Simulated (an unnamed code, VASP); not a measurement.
# Hf2NF2 in two plane-wave programs

One calculation is typed for both programs; each brings its own data sets. How far apart do they land? The cell is taken from a series of runs on this material, whose earlier steps may have relaxed, scaled, displaced or heated it; both programs get it as it stands.

Method: plane waves, with VASP 6.6.1 beside it; PBEsol, in the unnamed code.

**1. Set-up**

The cell holds 5 atoms: 1 N, 2 Hf and 2 F. Cell: a = 3.220 Å, b = 3.220 Å, c = 33.200 Å, α = 90.0°, β = 90.0°, γ = 120.0°. Vacuum lies along c.

As a file:

```xyz
5
Lattice="3.2203 0.0000 0.0000 -1.6102 2.7889 0.0000 0.0000 0.0000 33.2000" Properties=species:S:1:pos:R:3
N     0.0000    0.0000   10.0000
Hf    0.0000    1.8593   11.1398
Hf    1.6102    0.9296    8.8602
F     1.6102    0.9296   12.4668
F     0.0000    1.8593    7.5332
```

**2. VASP: zone-centre phonons, PBEsol**

Second derivatives magnify differences that forces hide, and they need a tight electronic threshold.

Lines of VASP's logs that name or quote its potential files are left out.

INCAR reads:

```
SYSTEM = Hf2NF2
PREC = Accurate
ENCUT = 600
EDIFF = 1E-08
NELM = 120
ISMEAR = 1
SIGMA = 0.2
LREAL = .FALSE.
ALGO = Normal
GGA = PS
NBANDS = 25
LASPH = .TRUE.
LORBIT = 11
LWAVE = .FALSE.
LCHARG = .FALSE.
ISIF = 2
IBRION = 8
GGA_COMPAT = .FALSE.
NELMDL = -8
KPAR = 2
```

POSCAR reads:

```
Hf2NF2
1.0
    3.2203239540      0.0000000000      0.0000000000
   -1.6101619770      2.7888823526      0.0000000000
    0.0000000000      0.0000000000     33.2000000000
N Hf F
1 2 2
Direct
    0.0000000000      0.0000000000      0.3012048193
    0.3333333333      0.6666666667      0.3355363764
    0.6666666667      0.3333333333      0.2668732622
    0.6666666667      0.3333333333      0.3755068134
    0.3333333333      0.6666666667      0.2269028252
```

KPOINTS reads:

```
Automatic mesh
0
Gamma
12 12 1
0 0 0
```

The projector-augmented-wave data sets are N, Hf_pv and F (PBE family, release 64).

On the command line:

```sh
$ mpirun -np 2 vasp_std
```

Numbers of over 12 decimals in the logs are rounded to 6 here.

The log of the run:

```text
[banner, memory and clock lines left out]
running    2 mpi-ranks, on    1 nodes
 distrk:  each k-point on    1 cores,    2 groups
 distr:  one band on    1 cores,    1 groups

 POSCAR found type information on POSCAR N HfF
 POSCAR found :  3 types and       5 ions
|                                                                             |
|               ----> ADVICE to this user running VASP <----                  |
|                                                                             |
|     You enforced a specific xc type in the INCAR file but a different       |
|     [... a line on the potential file left out ...]
|     I HOPE YOU KNOW WHAT YOU ARE DOING!                                     |
|                                                                             |

 LDA part: xc-table for (Slater+PW92), standard interpolation
 POSCAR, INCAR and KPOINTS ok, starting setup
 FFT: planning ... GRIDC
 FFT: planning ... GRID_SOFT
 FFT: planning ... GRID
 WAVECAR not read
 entering main loop
       N       E                     dE             d eps       ncg     rms          rms(c)
DAV:   1     0.338905725633E+03    0.33891E+03   -0.20054E+04  1142   0.135E+03
DAV:   2    -0.910721752895E+01   -0.34801E+03   -0.34243E+03  1285   0.313E+02
DAV:   3    -0.500260439360E+02   -0.40919E+02   -0.40715E+02  1204   0.107E+02
DAV:   4    -0.508508178719E+02   -0.82477E+00   -0.82022E+00  1235   0.173E+01
DAV:   5    -0.508697046791E+02   -0.18887E-01   -0.18873E-01  1260   0.237E+00
DAV:   6    -0.508703660719E+02   -0.66139E-03   -0.66126E-03  1268   0.454E-01
DAV:   7    -0.508703936819E+02   -0.27610E-04   -0.27608E-04  1260   0.838E-02
DAV:   8    -0.508703950627E+02   -0.13808E-05   -0.13814E-05  1292   0.191E-02    0.704E+01
DAV:   9    -0.459671120949E+02    0.49033E+01   -0.24212E+01  1171   0.292E+01    0.480E+01
DAV:  10    -0.457890533567E+02    0.17806E+00   -0.21313E+00  1198   0.967E+00    0.508E+00
DAV:  11    -0.457376831105E+02    0.51370E-01   -0.24409E-01  1260   0.263E+00    0.175E+00
DAV:  12    -0.457296697451E+02    0.80134E-02   -0.22090E-02  1252   0.104E+00    0.413E-01
DAV:  13    -0.457276603014E+02    0.20094E-02   -0.40488E-03  1332   0.521E-01    0.275E-01
DAV:  14    -0.457274344686E+02    0.22583E-03   -0.61209E-04  1292   0.166E-01    0.923E-02
[...]
DAV:  24    -0.457291555904E+02   -0.60426E-05   -0.19632E-07  1027   0.112E-03    0.507E-04
DAV:  25    -0.457291572073E+02   -0.16170E-05   -0.30172E-08  1068   0.498E-04    0.857E-05
DAV:  26    -0.457291578495E+02   -0.64212E-06   -0.12375E-08   924   0.283E-04    0.213E-04
DAV:  27    -0.457291580190E+02   -0.16956E-06   -0.20037E-09   940   0.165E-04    0.746E-05
DAV:  28    -0.457291581057E+02   -0.86642E-07   -0.15995E-09   875   0.111E-04    0.391E-05
DAV:  29    -0.457291581376E+02   -0.31982E-07    0.34178E-10   889   0.571E-05    0.331E-05
DAV:  30    -0.457291581512E+02   -0.13564E-07    0.45272E-10   760   0.360E-05    0.237E-05
DAV:  31    -0.457291581572E+02   -0.60008E-08    0.46006E-10   785   0.266E-05
   1 F= -.45729158E+02 E0= -.45727850E+02  d E =-.392446E-02
 Linear response reoptimize wavefunctions to high precision
DAV:   1    -0.457291581619E+02   -0.46557E-08    0.51065E-10   823   0.154E-05
DAV:   2    -0.457291581618E+02    0.76398E-10    0.50721E-10   668   0.459E-06
 Linear response DOF=           6
 Linear response progress:
  Degree of freedom:   1/  6
       N       E                     dE             d eps       ncg     rms          rms(c)
RMM:   1    -0.229957739909E+00   -0.22996E+00    0.18780E-01  4667   0.217E+00
RMM:   2    -0.228649685851E+00    0.13081E-02   -0.15418E-02  3722   0.416E-01    0.853E-01
RMM:   3    -0.229780090575E+00   -0.11304E-02   -0.25050E-03  3623   0.142E-01    0.501E-01
RMM:   4    -0.231268363824E+00   -0.14883E-02   -0.73219E-04  3468   0.119E-01    0.325E-02
RMM:   5    -0.231097095341E+00    0.17127E-03   -0.64043E-05  3789   0.283E-02    0.174E-02
RMM:   6    -0.230973358028E+00    0.12374E-03   -0.85769E-06  3624   0.129E-02    0.533E-03
[...]
RMM:  18    -0.202319875711E+00   -0.30936E-07   -0.76083E-07  7827   0.147E-04    0.285E-06
RMM:  19    -0.202319904108E+00   -0.28398E-07   -0.50917E-07  8546   0.142E-04    0.210E-06
RMM:  20    -0.202319882822E+00    0.21286E-07   -0.36126E-07  6997   0.137E-04    0.395E-06
RMM:  21    -0.202319894574E+00   -0.11752E-07   -0.27241E-07  6457   0.134E-04    0.239E-06
RMM:  22    -0.202319902959E+00   -0.83849E-08   -0.17834E-07  7000   0.132E-04    0.148E-06
RMM:  23    -0.202319901281E+00    0.16779E-08   -0.15387E-07  5902   0.130E-04    0.163E-06
RMM:  24    -0.202319903418E+00   -0.21366E-08   -0.91040E-08  5919   0.130E-04    0.161E-06
 first order change of Fermi-energy  -0.18731E-03
 force on displaced ion       2 direction 1 : -13.070   0.004   0.001
 Linear response progress:
  Degree of freedom:   4/  6
       N       E                     dE             d eps       ncg     rms          rms(c)
RMM:   1    -0.287521559802E+00   -0.28752E+00    0.37648E+00  1145   0.965E+00
RMM:   2    -0.288706632100E+00   -0.11851E-02   -0.44584E-02  1429   0.113E+00    0.814E-01
RMM:   3    -0.288721402225E+00   -0.14770E-04   -0.34616E-03  1620   0.201E-01    0.584E-01
RMM:   4    -0.288423782982E+00    0.29762E-03   -0.10497E-03  1824   0.127E-01    0.106E-01
RMM:   5    -0.288428555947E+00   -0.47730E-05   -0.14131E-04  1937   0.395E-02    0.444E-02
RMM:   6    -0.288432838889E+00   -0.42829E-05    0.17282E-05  1976   0.146E-02    0.284E-02
RMM:   7    -0.288462212841E+00   -0.29374E-04   -0.29091E-05  1786   0.129E-02    0.126E-02
RMM:   8    -0.288459747963E+00    0.24649E-05    0.12062E-05  1793   0.591E-03    0.520E-03
RMM:   9    -0.288465155683E+00   -0.54077E-05   -0.84699E-06  1850   0.431E-03    0.188E-03
RMM:  10    -0.288467313157E+00   -0.21575E-05   -0.95858E-06  1876   0.319E-03    0.147E-03
RMM:  11    -0.288470078112E+00   -0.27650E-05   -0.55383E-06  1779   0.306E-03    0.539E-04
RMM:  12    -0.288472712618E+00   -0.26345E-05   -0.54602E-06  1859   0.240E-03    0.548E-04
RMM:  13    -0.288472584646E+00    0.12797E-06    0.28053E-06  1918   0.103E-03    0.176E-04
RMM:  14    -0.288472495714E+00    0.88932E-07    0.26474E-06  1837   0.692E-04    0.174E-04
[...]
RMM:  41    -0.288472593982E+00   -0.16690E-08    0.39359E-06  1647   0.123E-04    0.628E-07
RMM:  42    -0.288472591868E+00    0.21139E-08    0.39217E-06  1656   0.123E-04    0.459E-07
RMM:  43    -0.288472594184E+00   -0.23161E-08    0.39155E-06  1644   0.123E-04    0.705E-07
RMM:  44    -0.288472591903E+00    0.22812E-08    0.39290E-06  1641   0.123E-04    0.463E-07
RMM:  45    -0.288472596710E+00   -0.48073E-08    0.38958E-06  1636   0.123E-04    0.679E-07
RMM:  46    -0.288472592021E+00    0.46893E-08    0.39033E-06  1644   0.123E-04    0.570E-07
RMM:  47    -0.288472600897E+00   -0.88762E-08    0.38508E-06  1641   0.123E-04    0.671E-07
RMM:  48    -0.288472592231E+00    0.86663E-08    0.39015E-06  1639   0.123E-04    0.623E-07
 first order change of Fermi-energy   0.49854E+01
 force on displaced ion       2 direction 3 :  -0.000   0.000 -25.271
 Linear response progress:
  Degree of freedom:   5/  6
       N       E                     dE             d eps       ncg     rms          rms(c)
RMM:   1    -0.541153782697E+00   -0.54115E+00    0.50104E-01  7214   0.386E+00
RMM:   2    -0.521101143460E+00    0.20053E-01   -0.27352E-02  5497   0.982E-01    0.337E-01
RMM:   3    -0.522491430891E+00   -0.13903E-02   -0.15382E-03  6465   0.174E-01    0.241E-01
RMM:   4    -0.524304781942E+00   -0.18134E-02   -0.28779E-04  5991   0.971E-02    0.219E-02
RMM:   5    -0.524021642521E+00    0.28314E-03   -0.28275E-05  6199   0.214E-02    0.146E-02
RMM:   6    -0.523967302393E+00    0.54340E-04   -0.28347E-06  6651   0.693E-03    0.105E-02
RMM:   7    -0.523966633742E+00    0.66865E-06   -0.46674E-07  6706   0.256E-03    0.485E-03
RMM:   8    -0.523976759504E+00   -0.10126E-04   -0.18254E-07  6707   0.147E-03    0.149E-03
RMM:   9    -0.523980700694E+00   -0.39412E-05   -0.12697E-07  6552   0.534E-04    0.207E-04
RMM:  10    -0.523981828656E+00   -0.11280E-05   -0.57550E-08  7008   0.203E-04    0.117E-04
RMM:  11    -0.523982730832E+00   -0.90218E-06   -0.11058E-08  6484   0.149E-04    0.242E-05
RMM:  12    -0.523982780574E+00   -0.49742E-07   -0.12272E-08  6696   0.805E-05    0.109E-05
RMM:  13    -0.523982770485E+00    0.10089E-07    0.16616E-08  6695   0.656E-05    0.481E-06
RMM:  14    -0.523982793462E+00   -0.22977E-07   -0.41661E-09  6949   0.612E-05    0.178E-06
RMM:  15    -0.523982794690E+00   -0.12288E-08    0.20651E-09  6015   0.585E-05    0.707E-07
 first order change of Fermi-energy   0.10160E-04
 force on displaced ion       4 direction 1 :  -3.446   0.000   0.001
 Linear response progress:
  Degree of freedom:   6/  6
       N       E                     dE             d eps       ncg     rms          rms(c)
RMM:   1    -0.587440788052E+00   -0.58744E+00    0.49721E-01  1885   0.387E+00
RMM:   2    -0.566081851594E+00    0.21359E-01   -0.24952E-02  1398   0.952E-01    0.345E-01
RMM:   3    -0.566968259008E+00   -0.88641E-03   -0.17607E-03  1632   0.192E-01    0.267E-01
RMM:   4    -0.567923265391E+00   -0.95501E-03   -0.96913E-04  1574   0.133E-01    0.799E-02
RMM:   5    -0.567932192629E+00   -0.89272E-05   -0.32558E-04  1668   0.596E-02    0.499E-02
RMM:   6    -0.567817319028E+00    0.11487E-03   -0.18058E-05  1573   0.183E-02    0.321E-02
RMM:   7    -0.567636054935E+00    0.18126E-03   -0.84012E-06  1653   0.139E-02    0.517E-03
RMM:   8    -0.567617570251E+00    0.18485E-04   -0.39229E-06  1609   0.411E-03    0.294E-03
RMM:   9    -0.567591547936E+00    0.26022E-04   -0.66033E-06  1673   0.493E-03    0.206E-03
RMM:  10    -0.567556486387E+00    0.35062E-04   -0.51703E-06  1601   0.356E-03    0.122E-03
RMM:  11    -0.567530832750E+00    0.25654E-04   -0.46270E-06  1659   0.292E-03    0.534E-04
RMM:  12    -0.567517314550E+00    0.13518E-04   -0.36872E-06  1771   0.192E-03    0.379E-04
RMM:  13    -0.567514688992E+00    0.26256E-05   -0.29577E-06  1737   0.789E-04    0.125E-04
RMM:  14    -0.567513798593E+00    0.89040E-06   -0.27940E-06  1775   0.554E-04    0.108E-04
[...]
RMM:  20    -0.567512213948E+00    0.38989E-07   -0.22293E-06  1837   0.993E-05    0.241E-06
RMM:  21    -0.567512220048E+00   -0.60992E-08   -0.22109E-06  1703   0.827E-05    0.213E-06
RMM:  22    -0.567512213416E+00    0.66316E-08   -0.21963E-06  1696   0.776E-05    0.636E-07
RMM:  23    -0.567512205858E+00    0.75578E-08   -0.21417E-06  1721   0.734E-05    0.659E-07
RMM:  24    -0.567512207028E+00   -0.11697E-08   -0.21042E-06  1642   0.703E-05    0.259E-07
RMM:  25    -0.567512207077E+00   -0.48759E-10   -0.21681E-06  1661   0.693E-05    0.174E-07
RMM:  26    -0.567512206262E+00    0.81422E-09   -0.21307E-06  1674   0.692E-05    0.157E-07
RMM:  27    -0.567512206000E+00    0.26264E-09   -0.21981E-06  1577   0.689E-05    0.902E-08
 first order change of Fermi-energy  -0.31170E+01
 force on displaced ion       4 direction 3 :   0.000   0.000  -9.725
 Linear response finished
```

(Part 1 of 3 ends here.)

[Lines on the potential files, build, host, timing and source positions are cut from VASP's logs without a mark.]

[Logs are printed without paths, hosts, clocks, repeated set-up lines and the standing remarks that a program may print on its own settings, such as how far it seeks lower states.]

[Hosts, paths, dates, database ids (printed as entryN), source tags and the programs' standing remarks are cut or masked in the printed files.]

[VASP runs that did not converge can be left out without a line of their own.]
